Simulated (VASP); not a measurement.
Calculation: PBE GGA, VASP's PBE PAW potentials (set 64) (plane waves; VASP).

Input for VASP

**INCAR**
```
! general
SYSTEM  = PbO
PREC    = Accurate
ENCUT   = 620
LREAL   = .FALSE.
LASPH   = .TRUE.

! electronic loop
EDIFF   = 1E-6
NELM    = 100
ALGO    = Normal
LMAXMIX = 4

! smearing
ISMEAR  = 0
SIGMA   = 0.05

! functional
GGA     = PE

! ions
IBRION  = 2
NSW     = 40
ISIF    = 3
EDIFFG  = -0.02
PSTRESS = 50

! output
LWAVE   = .FALSE.
LCHARG  = .FALSE.
```

**KPOINTS**
```
kpoints
0
G
  6 6 5
0 0 0
```

File POSCAR:
```
PbO
1
    4.0110426465     0.0000000000     0.0000000000
    0.0000000000     4.0110426465    -0.0000000000
    0.0000000000     0.0000000000     4.6074452112
Pb O
2 2
Direct
  0.5000000000   0.0000000000   0.7436767661
  0.0000000000   0.5000000000   0.2563232339
  0.5000000000   0.5000000000   0.0000000000
  0.0000000000   0.0000000000   0.0000000000
```

POTCAR, in this order: Pb_d O (PBE.64 set). Program: vasp_std.

The run wrote:

File OSZICAR:
```
       N       E                     dE             d eps       ncg     rms          rms(c)
DAV:   1     0.474134512361E+03    0.47413E+03   -0.22373E+04  1440   0.229E+03
DAV:   2     0.391876742736E+02   -0.43495E+03   -0.42747E+03  1488   0.535E+02
DAV:   3    -0.235235304922E+02   -0.62711E+02   -0.61289E+02  1952   0.205E+02
DAV:   4    -0.257191015690E+02   -0.21956E+01   -0.21942E+01  1568   0.426E+01
DAV:   5    -0.258008667645E+02   -0.81765E-01   -0.81757E-01  2048   0.803E+00    0.122E+01
DAV:   6    -0.215168545361E+02    0.42840E+01   -0.33152E+01  2248   0.457E+01    0.535E+00
DAV:   7    -0.213437089715E+02    0.17315E+00   -0.31780E+00  1880   0.139E+01    0.247E+00
DAV:   8    -0.213472126196E+02   -0.35036E-02   -0.73566E-01  1936   0.631E+00    0.119E+00
DAV:   9    -0.213191382816E+02    0.28074E-01   -0.15095E-01  2256   0.342E+00    0.240E-01
DAV:  10    -0.213207985979E+02   -0.16603E-02   -0.14708E-02  1512   0.763E-01    0.488E-02
DAV:  11    -0.213209010288E+02   -0.10243E-03   -0.11407E-03  2520   0.253E-01    0.640E-02
DAV:  12    -0.213208596196E+02    0.41409E-04   -0.12800E-04  2120   0.131E-01    0.327E-02
DAV:  13    -0.213208513992E+02    0.82204E-05   -0.12713E-04  2224   0.102E-01    0.124E-02
DAV:  14    -0.213208488321E+02    0.25671E-05   -0.22029E-05  2144   0.544E-02    0.131E-03
DAV:  15    -0.213208487028E+02    0.12926E-06   -0.10110E-06   848   0.134E-02
   1 F= -.19007537E+02 E0= -.19007537E+02  d E =-.190075E+02
```

OUTCAR:
```
------------------------ aborting loop because EDIFF is reached ----------------------------------------
  FORCE on cell =-STRESS in cart. coord.  units (eV):
  Direction    XX          YY          ZZ          XY          YZ          ZX
  --------------------------------------------------------------------------------------
  Total        2.3152395      2.3152395      2.2474892      0.0000000      0.0000000      0.0000000
  in kB       50.0416666     50.0416666     48.5773098      0.0000000      0.0000000      0.0000000
  external PRESSURE =      -0.4464524 kB  Pullay stress =      50.0000000 kB
  volume of cell :       74.13
      direct lattice vectors                 reciprocal lattice vectors
     4.011042646  0.000000000  0.000000000     0.249311735  0.000000000  0.000000000
     0.000000000  4.011042646  0.000000000     0.000000000  0.249311735  0.000000000
     0.000000000  0.000000000  4.607445211     0.000000000  0.000000000  0.217040020
 POSITION                                       TOTAL-FORCE (eV/Angst)
 -----------------------------------------------------------------------------------
      2.00552      0.00000      3.42645         0.000000      0.000000      0.002429
      0.00000      2.00552      1.18100        -0.000000      0.000000     -0.002429
      2.00552      2.00552      0.00000         0.000000     -0.000000      0.000000
      0.00000      0.00000      0.00000         0.000000      0.000000      0.000000
 -----------------------------------------------------------------------------------
    total drift:                                0.000000      0.000000     -0.000000
  FREE ENERGIE OF THE ION-ELECTRON SYSTEM (eV)
  ---------------------------------------------------
  free  energy   TOTEN  =       -21.3208487028 eV

  energy  without entropy=      -21.3208487028  energy(sigma->0) =      -21.32084870
  enthalpy is  TOTEN    =       -19.0075369697 eV   P V=        2.3133117331

 reached required accuracy - stopping structural energy minimisation
```
(Selected blocks of OUTCAR.)

OUTCAR:
```
 val. band max:        5.6623938450   @ k =   0.1667   0.0000   0.0000

 cond. band min:       6.6375505879   @ k =   0.5000   0.5000   0.0000


 Fermi energy:         5.8991700934

 k-point     1 :       0.0000    0.0000    0.0000
  band No.  band energies     occupation
      1     -12.5344      2.00000
      2     -12.0485      2.00000
      3     -10.2818      2.00000
      4     -10.2818      2.00000
      5     -10.2319      2.00000
      6     -10.1476      2.00000
      7     -10.1323      2.00000
      8     -10.0228      2.00000
      9     -10.0150      2.00000
     10     -10.0150      2.00000
     11      -9.9794      2.00000
     12      -8.6840      2.00000
     13      -1.2784      2.00000
     14      -0.9884      2.00000
     15       1.4608      2.00000
     16       1.4608      2.00000
     17       4.1129      2.00000
     18       4.1129      2.00000
     19       4.1150      2.00000
     20       5.6220      2.00000
     21       8.6040      0.00000
     22      11.0718      0.00000
     23      11.0718      0.00000
     24      12.1758      0.00000

 k-point     2 :       0.1667    0.0000    0.0000
  band No.  band energies     occupation
      1     -12.4738      2.00000
      2     -12.0599      2.00000
      3     -10.2684      2.00000
      4     -10.2634      2.00000
      5     -10.2080      2.00000
      6     -10.1366      2.00000
      7     -10.1299      2.00000
      8     -10.0447      2.00000
      9     -10.0319      2.00000
     10      -9.9976      2.00000
     11      -9.9427      2.00000
     12      -8.7602      2.00000
     13      -1.2452      2.00000
     14      -1.2192      2.00000
     15       1.6339      2.00000
     16       1.6630      2.00000
     17       3.6112      2.00000
     18       3.9289      2.00000
     19       4.0714      2.00000
     20       5.6624      2.00000
     21       9.2419      0.00000
     22       9.7884      0.00000
     23      11.2184      0.00000
     24      12.3451      0.00000
...
```

Without a dispersion term in the relaxation, distances and binding between the weakly bound layers, chains or molecules are unreliable, and so is what depends on them. Unless said otherwise, spin-orbit coupling is left out, though it shifts the bands of the heavy elements here.

The compound is PbO in the litharge structure. It was relaxed first under an external pressure of 5 GPa.
